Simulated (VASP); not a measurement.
# Nb3W (an interface model) in VASP: relaxation of the atoms with PBE

Aim: the relaxation of the atoms of Nb3W (an interface model) with PBE.

All numbers are computed with VASP 6.6.1; they aren't measurements. Logs are shortened: lines on timing, memory, paths and dates and some standing lists are left out, and cuts for length are marked.

## 1. Starting point

The cell holds a interface, 4 atoms: a = 2.866 Å, b = 2.866 Å, c = 19.879 Å, α = 90.00°, β = 90.00°, γ = 109.47°.

The cell was built by a generator and needn't be a form met in nature.

## 2. Relaxation of the atoms, PBE

The input, INCAR:

```
  PREC = Accurate
  ENCUT = 520
  EDIFF = 1E-7
  ISMEAR = 1
  SIGMA = 0.1
  LREAL = F
  LASPH = T
  NELM = 120
  ALGO = Normal
  ISIF = 2
  LWAVE = F
  LCHARG = F
  LDIPOL = T
  IDIPOL = 3
  DIPOL = 0.5 0.5 0.489
  GGA = PE
  IBRION = 2
  NSW = 90
  EDIFFG = -0.02
```

The input, KPOINTS:

```
Automatic mesh
0
Gamma
  12 12 1
```

The input, POSCAR:

```
Nb3W
1.0
    2.8655568500      0.0000000000      0.0000000000
   -0.9551856200      2.7016728600      0.0000000000
    0.0000000000      0.0000000000     19.8794566000
Nb W
3 1
Selective dynamics
Direct
    0.0000000000      0.0000000000      0.3018191200  F F F
    0.5000000000      0.5000000000      0.4195123600  T T T
    0.0000000000      0.0000000000      0.5372106900  T T T
    0.0000000000      0.0000000000      0.6981808800  T T T
```

Potentials or basis: VASP PAW PBE potentials, release 64 (Nb_sv, W_sv).

On the command line:

```console
cat potpaw_PBE.64/Nb_sv/POTCAR potpaw_PBE.64/W_sv/POTCAR > POTCAR
mpirun -np 1 vasp_std > vasp.out
```

OUTCAR:

```text
PREC = Accurate
   ENCUT = 520
   EDIFF = 1E-7
   ISMEAR = 1
   LREAL = F
   LASPH = T
   NELM = 120
   ISIF = 2
   GGA = PE
   IBRION = 2
   NSW = 90
   EDIFFG = -0.02

 ion  position               nearest neighbor table
   1  0.000  0.000  0.302-   2 2.87   2 2.87
   2  0.500  0.500  0.420-   1 2.87   1 2.87   3 2.87   3 2.87
   3  0.000  0.000  0.537-   2 2.87   2 2.87   4 3.20
   4  0.000  0.000  0.698-   3 3.20

  LATTYP: Found a base centered orthorhombic cell.
 ALAT       =     3.3088599969
 B/A-ratio  =     1.4142135723
 C/A-ratio  =     6.0079473350

  Lattice vectors:

 A1 = (   2.8655568500,   0.0000000000,   0.0000000000)
 A2 = (  -0.9551856200,   2.7016728600,   0.0000000000)
 A3 = (   0.0000000000,   0.0000000000,  19.8794566000)

Analysis of symmetry for initial positions (statically):
=====================================================================
 Subroutine PRICEL returns:
 Original cell was already a primitive cell.

 Routine SETGRP: Setting up the symmetry group for a
 base centered orthorhombic supercell.

 Subroutine GETGRP returns: Found  4 space group operations
 (whereof  4 operations were pure point group operations)
 out of a pool of  8 trial point group operations.

The static configuration has the point symmetry C_2v.

Analysis of symmetry for dynamics (positions and initial velocities):
=====================================================================
 Subroutine PRICEL returns:
 Original cell was already a primitive cell.

 Routine SETGRP: Setting up the symmetry group for a
 base centered orthorhombic supercell.

 Subroutine GETGRP returns: Found  4 space group operations
 (whereof  4 operations were pure point group operations)
 out of a pool of  8 trial point group operations.

The dynamic configuration has the point symmetry C_2v.

Analysis of constrained symmetry for selective dynamics:
=====================================================================
 Subroutine PRICEL returns:
 Original cell was already a primitive cell.

 Routine SETGRP: Setting up the symmetry group for a
 base centered orthorhombic supercell.

 Subroutine GETGRP returns: Found  4 space group operations
 (whereof  4 operations were pure point group operations)
 out of a pool of  8 trial point group operations.

The constrained configuration has the point symmetry C_2v.

 Subroutine INISYM returns: Found  4 space group operations
 (whereof  4 operations are pure point group operations),
 and found     1 'primitive' translations

----------------------------------------------------------------------------------------

                                     Primitive cell

  volume of cell :     153.9027

  direct lattice vectors                    reciprocal lattice vectors
     2.865556850  0.000000000  0.000000000     0.348972312  0.123380347  0.000000000
    -0.955185620  2.701672860  0.000000000     0.000000000  0.370141039  0.000000000
     0.000000000  0.000000000 19.879456600     0.000000000  0.000000000  0.050303186

  length of vectors
     2.865556850  2.865556806 19.879456600     0.370141034  0.370141039  0.050303186

  position of ions in fractional coordinates (direct lattice)
     0.000000000  0.000000000  0.301819120
     0.500000000  0.500000000  0.419512360
     0.000000000  0.000000000  0.537210690
     0.000000000  0.000000000  0.698180880

  ion indices of the primitive-cell ions
   primitive index   ion index
                 1           1
                 2           2
                 3           3
                 4           4

----------------------------------------------------------------------------------------

 KPOINTS: Automatic mesh

Automatic generation of k-mesh.
 Grid dimensions read from file:
 generate k-points for:   12   12    1

 Generating k-lattice:

  Cartesian coordinates                     Fractional coordinates (reciprocal lattice)
     0.029081026  0.010281696  0.000000000     0.083333333  0.000000000  0.000000000
     0.000000000  0.030845087  0.000000000     0.000000000  0.083333333  0.000000000
     0.000000000  0.000000000  0.050303186     0.000000000  0.000000000  1.000000000

  Length of vectors
     0.030845086  0.030845087  0.050303186

  Shift w.r.t. Gamma in fractional coordinates (k-lattice)
     0.000000000  0.000000000  0.000000000

 Subroutine IBZKPT returns following result:
 ===========================================

 Found     43 irreducible k-points:

 Following reciprocal coordinates:
            Coordinates               Weight
  0.000000  0.000000  0.000000      1.000000
  0.083333  0.000000  0.000000      4.000000
  0.166667  0.000000  0.000000      4.000000
  0.250000  0.000000  0.000000      4.000000
  0.333333  0.000000  0.000000      4.000000
  0.416667  0.000000  0.000000      4.000000
[... 16 lines left out ...]
  0.500000  0.166667  0.000000      4.000000
 -0.416667  0.166667  0.000000      4.000000
 [... further k-points ...]
   k-points           NKPTS =     43   k-points in BZ     NKDIM =     43   number of bands    NBANDS=     31
   number of dos      NEDOS =    301   number of ions     NIONS =      4
   total plane-waves  NPLWV =  86400
   dimension x,y,z NGX =    24 NGY =   24 NGZ =  150
   dimension x,y,z NGXF=    48 NGYF=   48 NGZF=  300
   ions per type =               3   1
   NGX,Y,Z   is equivalent  to a cutoff of  13.92, 13.92, 12.54 a.u.
   NGXF,Y,Z  is equivalent  to a cutoff of  27.85, 27.85, 25.09 a.u.
 SYSTEM =  unknown system
   PREC   = accura    normal or accurate (medium, high low for compatibility)
   ISTART =      0    job   : 0-new  1-cont  2-samecut
   ICHARG =      2    charge: 1-file 2-atom 10-const
   ISPIN  =      1    spin polarized calculation?
   LNONCOLLINEAR =      F non collinear calculations
   LSORBIT =      F    spin-orbit coupling
   LASPH  =      T    aspherical Exc in radial PAW
   ENCUT  =  520.0 eV  38.22 Ry    6.18 a.u.   5.33  5.33 36.96*2*pi/ulx,y,z
   NELM   =    120;   NELMIN=  2; NELMDL= -5     # of ELM steps
   EDIFF  = 0.1E-06   stopping-criterion for ELM
   LREAL  =      F    real-space projection
   EDIFFG = -.2E-01   stopping-criterion for IOM
   NSW    =     90    number of steps for IOM
   IBRION =      2    ionic relax: 0-MD 1-quasi-New 2-CG
   NFREE  =      1    steps in history (QN), initial steepest desc. (CG)
   ISIF   =      2    stress and relaxation
   ISYM   =      2    0-nonsym 1-usesym 2-fastsym
   POTIM  = 0.5000    time-step for ionic-motion
   TEBEG  =    0.0;   TEEND  =   0.0 temperature during run
   PSTRESS=    0.0 pullay stress
   NELECT =      53.0000    total number of electrons
   NUPDOWN=      -1.0000    fix difference up-down
   EMIN   =  10.00;   EMAX   =-10.00  energy-range for DOS
   EFERMI =   0.00;   METHOD = LEGACY
   ISMEAR =     1;   SIGMA  =   0.10  broadening in eV -4-tet -1-fermi 0-gaus
   EFERMI_NEDOS =   21; number of points for ismear=-14 and -15
   IALGO  =     38    algorithm
   IMIX   =      4    mixing-type and parameters
     AMIX     =   0.40;   BMIX     =  1.00
     AMIX_MAG =   1.60;   BMIX_MAG =  1.00
  volume/ion in A,a.u.               =      38.48       259.65
  Fermi-wavevector in a.u.,A,eV,Ry     =   1.147496  2.168454 17.915446  1.316748
  Thomas-Fermi vector in A             =   2.284176
   LORBIT       =      0    0 simple, 1 ext, 2 COOP (PROOUT), +10 PAW based schemes
   GGA     = PE    functional components
   LHFCALC =     F    Hartree Fock is set to
   AEXX    =    0.0000 exact exchange contribution
   IVDW    =     0    specifies the selected vdW correction
   LEPSILON=     F    determine dielectric tensor
   LRPA    =     F    only Hartree local field effects (RPA)
 conjugate gradient relaxation of ions
 non-spin polarized calculation
 Methfessel and Paxton  Order N= 1 SIGMA  =   0.10
  energy-cutoff  :      520.00
  volume of cell :      153.90
 maximum number of plane-waves:      4176
 NGX is ok and might be reduce to    24
   NGX = 11   NGY = 11   NGZ = 73

--------------------------------------- Ionic step        1  -------------------------------------------

 number of electron      53.0000003 magnetization

 Free energy of the ion-electron system (eV)
  ---------------------------------------------------
  ext. energy  EPLUGINS =         0.00000000
  ---------------------------------------------------
  free energy    TOTEN  =       -39.10139447 eV

  energy without entropy =      -39.10109079  energy(sigma->0) =      -39.10129325

------------------------ aborting loop because EDIFF is reached ----------------------------------------

  FORCE on cell =-STRESS in cart. coord.  units (eV):
  Direction    XX          YY          ZZ          XY          YZ          ZX
  --------------------------------------------------------------------------------------
  -------------------------------------------------------------------------------------
  Total      -10.0741505     -9.7322056     -6.2531266      0.4835825      0.0000000      0.0000000
  in kB     -104.8751795   -101.3154229    -65.0970794      5.0342511      0.0000000      0.0000000
  external PRESSURE =     -90.4292273 kB  Pullay stress =       0.0000000 kB
[... 95 lines left out ...]
  FREE ENERGIE OF THE ION-ELECTRON SYSTEM (eV)
  ---------------------------------------------------
  free  energy   TOTEN  =       -39.7012029593 eV

  energy  without entropy=      -39.7005091939  energy(sigma->0) =      -39.70097170

 dipolmoment           0.000000      0.000000     -0.027758 electrons x Angstroem

[... ionic steps 4 to 22 ...]

--------------------------------------- Ionic step       23  -------------------------------------------

 number of electron      52.9999998 magnetization

------------------------ aborting loop because EDIFF is reached ----------------------------------------

 vacuum level on the upper side and lower side of the slab       (xc-potential included)        -0.005        -0.538

  FORCE on cell =-STRESS in cart. coord.  units (eV):
  Direction    XX          YY          ZZ          XY          YZ          ZX
  --------------------------------------------------------------------------------------
  -------------------------------------------------------------------------------------
  Total       -6.2720840     -6.2779421     -0.2249707     -0.0082849      0.0000000      0.0000000
  in kB      -65.2944327    -65.3554175     -2.3420185     -0.0862487      0.0000000      0.0000000
  external PRESSURE =     -44.3306229 kB  Pullay stress =       0.0000000 kB

 VOLUME and BASIS-vectors are now :
 -----------------------------------------------------------------------------
  energy-cutoff  :      520.00
  volume of cell :      153.90
      direct lattice vectors                 reciprocal lattice vectors
     2.865556850  0.000000000  0.000000000     0.348972312  0.123380347  0.000000000
    -0.955185620  2.701672860  0.000000000     0.000000000  0.370141039  0.000000000
     0.000000000  0.000000000 19.879456600     0.000000000  0.000000000  0.050303186
[... 52 lines left out ...]
  energy  without entropy=      -39.9025301271  energy(sigma->0) =      -39.90513450

--------------------------------------- Ionic step       25  -------------------------------------------

 number of electron      52.9999998 magnetization

 dipolmoment           0.000000      0.000000      0.020265 electrons x Angstroem

 Free energy of the ion-electron system (eV)
  ---------------------------------------------------
  ext. energy  EPLUGINS =         0.00000000
  ---------------------------------------------------
  free energy    TOTEN  =       -39.90649580 eV

  energy without entropy =      -39.90268420  energy(sigma->0) =      -39.90522527

 E-fermi :   2.6372     XC(G=0):  -6.9614

 val. band max:        2.6355946342   @ k =   0.2500   0.0833   0.0000
 cond. band min:       2.6389956501   @ k =  -0.1667   0.1667   0.0000
 fundamental gap:      0.0034010159
 Fermi energy:         2.6371887630

 k-point     1 :       0.0000    0.0000    0.0000
  band No.  band energies     occupation
      1     -71.1086      2.00000
      2     -51.9592      2.00000
      3     -51.7640      2.00000
      4     -51.6386      2.00000
      5     -35.3893      2.00000
      6     -35.0055      2.00000
[... 805 lines left out ...]
     30       3.8675     -0.00000
     31       4.3936     -0.00000

 [... further k-points ...]

------------------------ aborting loop because EDIFF is reached ----------------------------------------

 vacuum level on the upper side and lower side of the slab       (xc-potential included)         0.037        -0.520

  FORCE on cell =-STRESS in cart. coord.  units (eV):
  Direction    XX          YY          ZZ          XY          YZ          ZX
  --------------------------------------------------------------------------------------
  -------------------------------------------------------------------------------------
  Total       -6.2350966     -6.2459197     -0.1658096     -0.0153065      0.0000000      0.0000000
  in kB      -64.9093811    -65.0220531     -1.7261318     -0.1593455      0.0000000      0.0000000
  external PRESSURE =     -43.8858553 kB  Pullay stress =       0.0000000 kB

 VOLUME and BASIS-vectors are now :
 -----------------------------------------------------------------------------
  energy-cutoff  :      520.00
  volume of cell :      153.90
      direct lattice vectors                 reciprocal lattice vectors
     2.865556850  0.000000000  0.000000000     0.348972312  0.123380347  0.000000000
    -0.955185620  2.701672860  0.000000000     0.000000000  0.370141039  0.000000000
     0.000000000  0.000000000 19.879456600     0.000000000  0.000000000  0.050303186
[... 10 lines left out ...]
  FREE ENERGIE OF THE ION-ELECTRON SYSTEM (eV)
  ---------------------------------------------------
  free  energy   TOTEN  =       -39.9064957986 eV

  energy  without entropy=      -39.9026842042  energy(sigma->0) =      -39.90522527

 reached required accuracy - stopping structural energy minimisation

 vacuum level on the upper side and lower side of the slab         7.455         6.887
```

Run time: 71 min. Hardware: 1 thread of Intel Xeon Platinum 8375C at 2.90GHz (Ice Lake), shared host; peak memory 0.42 GiB.

What came out:

```
Free energy               : -39.9065 eV
Energy gained by relaxing : 201.3 meV/atom
Ionic steps               : 25
Band gap on the k mesh    : none (metal or under the smearing width)
```

Step by step:
```tsv
step	energy change (eV)	largest force (eV/Å)	pressure (GPa)
1	0.0000	1.5611	-9.04
2	-0.2086	1.6317	-9.23
3	-0.5998	0.6012	-7.86
4	-0.5997	0.6018	-8.09
5	-0.6007	0.5262	-7.98
6	-0.6474	0.6477	-7.65
7	-0.6808	0.9707	-6.84
8	-0.7132	0.6967	-6.83
9	-0.7164	0.7025	-6.80
10	-0.7277	0.6556	-6.74
11	-0.7553	0.5124	-6.51
12	-0.7744	0.4358	-5.86
13	-0.7755	0.3970	-6.01
14	-0.7867	0.2125	-5.48
15	-0.7877	0.3208	-5.26
16	-0.7980	0.2308	-4.95
17	-0.8033	0.1335	-4.40
18	-0.8035	0.1167	-4.51
19	-0.8044	0.0745	-4.53
20	-0.8044	0.0742	-4.53
21	-0.8049	0.0305	-4.47
22	-0.8049	0.0295	-4.46
23	-0.8050	0.0266	-4.43
24	-0.8050	0.0355	-4.40
25	-0.8051	0.0266	-4.39
```

Final structure:
```
CELL_PARAMETERS angstrom
2.86556 0.00000 0.00000
-0.95519 2.70167 0.00000
0.00000 0.00000 19.87946
ATOMIC_POSITIONS crystal
Nb 0.00000 0.00000 0.30182
Nb 0.50000 0.50000 0.41454
Nb 0.00000 0.00000 0.53111
W 0.00000 0.00000 0.66010
```

Spin-orbit coupling is left out, which matters for the levels of W.
